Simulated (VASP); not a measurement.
Level of theory: r2SCAN meta-GGA, VASP's PBE PAW potentials (set 64) (plane waves; VASP).

The input files of a VASP run:

File POSCAR:
```
Mg2Sn
1.0
  0.0000000000   3.3800000000   3.3800000000
  3.3800000000   0.0000000000   3.3800000000
  3.3800000000   3.3800000000   0.0000000000
Mg Sn
2 1
Cart
  1.6900000000   1.6900000000   1.6900000000
  5.0700000000   5.0700000000   5.0700000000
  0.0000000000   0.0000000000   0.0000000000
```

INCAR:
```
SYSTEM=Mg2Sn
PREC=Accurate; ENCUT=400; LREAL=F
LASPH=T
EDIFF=1E-6; NELM=100; ALGO=Normal
LMAXMIX=4; LMIXTAU=T
ISMEAR=1; SIGMA=0.1
METAGGA=R2SCAN
IBRION=2; NSW=60; ISIF=3
EDIFFG=-0.02
LWAVE=F; LCHARG=F
```

KPOINTS:
```
Automatic mesh
0
Gamma
7 7 7
0 0 0
```

POTCAR, in this order: Mg Sn_d (PBE.64 set). Program: vasp_std.

Output

OSZICAR:
```
       N       E                     dE             d eps       ncg     rms          rms(c)
DAV:   1     0.566710563294E+02    0.56671E+02   -0.78145E+03   535   0.124E+03
DAV:   2    -0.295711031969E+02   -0.86242E+02   -0.84491E+02   530   0.286E+02
DAV:   3    -0.361215044097E+02   -0.65504E+01   -0.64516E+01   655   0.826E+01
DAV:   4    -0.362822794371E+02   -0.16078E+00   -0.16075E+00   598   0.144E+01
DAV:   5    -0.362884915332E+02   -0.62121E-02   -0.62120E-02   740   0.261E+00    0.457E+00
DAV:   6    -0.339034959704E+02    0.23850E+01   -0.97797E-01   605   0.142E+01    0.217E+00
DAV:   7    -0.333152754054E+02    0.58822E+00   -0.69817E-01   605   0.782E+00    0.470E-01
DAV:   8    -0.338397557608E+02   -0.52448E+00   -0.41596E-01   560   0.652E+00    0.652E-01
DAV:   9    -0.338157092835E+02    0.24046E-01   -0.52594E-02   555   0.257E+00    0.222E-01
DAV:  10    -0.338212342354E+02   -0.55250E-02   -0.22580E-02   530   0.150E+00    0.873E-02
DAV:  11    -0.338184072296E+02    0.28270E-02   -0.75584E-03   530   0.115E+00    0.666E-02
DAV:  12    -0.338187619606E+02   -0.35473E-03   -0.18263E-03   560   0.472E-01    0.510E-02
DAV:  13    -0.338186630676E+02    0.98893E-04   -0.81002E-05   630   0.606E-02    0.611E-02
DAV:  14    -0.338184859431E+02    0.17712E-03   -0.13972E-04   540   0.149E-01    0.605E-02
DAV:  15    -0.338182762476E+02    0.20970E-03   -0.16587E-04   530   0.163E-01    0.997E-02
DAV:  16    -0.338182760615E+02    0.18611E-06   -0.66201E-06   650   0.201E-02
   1 F= -.33818276E+02 E0= -.33818361E+02  d E =-.338183E+02
       N       E                     dE             d eps       ncg     rms          rms(c)
DAV:   1    -0.338856786633E+02   -0.67402E-01   -0.13881E+00   635   0.196E+01    0.139E+00
DAV:   2    -0.338279138807E+02    0.57765E-01   -0.10683E-01   630   0.557E+00    0.618E-01
DAV:   3    -0.338160998725E+02    0.11814E-01   -0.29514E-02   747   0.272E+00    0.152E-01
DAV:   4    -0.338159258293E+02    0.17404E-03   -0.19927E-03   530   0.378E-01    0.463E-02
DAV:   5    -0.338157441165E+02    0.18171E-03   -0.10880E-03   540   0.353E-01    0.143E-02
DAV:   6    -0.338158439767E+02   -0.99860E-04   -0.16361E-04   530   0.134E-01    0.114E-02
DAV:   7    -0.338160388873E+02   -0.19491E-03   -0.69983E-05   555   0.839E-02    0.714E-03
DAV:   8    -0.338158750835E+02    0.16380E-03   -0.36076E-05   530   0.706E-02    0.196E-03
DAV:   9    -0.338158747011E+02    0.38242E-06   -0.17010E-06   579   0.134E-02
   2 F= -.33815875E+02 E0= -.33815934E+02  d E =0.240136E-02
       N       E                     dE             d eps       ncg     rms          rms(c)
DAV:   1    -0.338527126303E+02   -0.36838E-01   -0.71312E-01   640   0.146E+01    0.953E-01
DAV:   2    -0.338248260652E+02    0.27887E-01   -0.50174E-02   630   0.376E+00    0.430E-01
DAV:   3    -0.338190302972E+02    0.57958E-02   -0.15922E-02   736   0.199E+00    0.968E-02
DAV:   4    -0.338186812104E+02    0.34909E-03   -0.95706E-04   520   0.273E-01    0.317E-02
DAV:   5    -0.338188181389E+02   -0.13693E-03   -0.42473E-04   520   0.213E-01    0.970E-03
DAV:   6    -0.338187104022E+02    0.10774E-03   -0.87277E-05   540   0.105E-01    0.668E-03
DAV:   7    -0.338188282103E+02   -0.11781E-03   -0.33779E-05   535   0.734E-02    0.638E-03
DAV:   8    -0.338187045746E+02    0.12364E-03   -0.20017E-05   530   0.530E-02    0.232E-03
DAV:   9    -0.338187043707E+02    0.20392E-06   -0.16197E-06   521   0.133E-02
   3 F= -.33818704E+02 E0= -.33818779E+02  d E =-.428309E-03
```

OUTCAR:
```
------------------------ aborting loop because EDIFF is reached ----------------------------------------
  FORCE on cell =-STRESS in cart. coord.  units (eV):
  Direction    XX          YY          ZZ          XY          YZ          ZX
  --------------------------------------------------------------------------------------
  Total        0.0323601      0.0323601      0.0323601      0.0000000      0.0000000      0.0000000
  in kB        0.6755818      0.6755818      0.6755818      0.0000000      0.0000000      0.0000000
  external PRESSURE =       0.6755818 kB  Pullay stress =       0.0000000 kB
  volume of cell :       76.74
      direct lattice vectors                 reciprocal lattice vectors
    -0.000000000  3.372904887  3.372904887    -0.148240172  0.148240172  0.148240172
     3.372904887 -0.000000000  3.372904887     0.148240172 -0.148240172  0.148240172
     3.372904887  3.372904887 -0.000000000     0.148240172  0.148240172 -0.148240172
 POSITION                                       TOTAL-FORCE (eV/Angst)
 -----------------------------------------------------------------------------------
      1.68645      1.68645      1.68645        -0.000000     -0.000000     -0.000000
      5.05936      5.05936      5.05936         0.000000      0.000000      0.000000
      0.00000      0.00000      0.00000        -0.000000     -0.000000      0.000000
 -----------------------------------------------------------------------------------
    total drift:                                0.000000     -0.000000      0.000000
  FREE ENERGIE OF THE ION-ELECTRON SYSTEM (eV)
  ---------------------------------------------------
  free  energy   TOTEN  =       -33.8187043707 eV

  energy  without entropy=      -33.8189271063  energy(sigma->0) =      -33.81877862

 reached required accuracy - stopping structural energy minimisation
```
(Selected blocks of OUTCAR.)

**CONTCAR**
```
Mg2Sn
   1.00000000000000
    -0.0000000000000000    3.3729048866012015    3.3729048866012015
     3.3729048866012015   -0.0000000000000000    3.3729048866012015
     3.3729048866012015    3.3729048866012015   -0.0000000000000000
  Mg              Sn
     2     1
Direct
     0.2500000000000000    0.2500000000000000    0.2500000000000000
     0.7500000000000000    0.7500000000000000    0.7500000000000000
     0.0000000000000000    0.0000000000000000    0.0000000000000000
```

The compound is Mg2Sn in the antifluorite structure. This run relaxes it. Symmetry was kept, so distortions that lower it aren't found. The start is the result of an earlier pass.
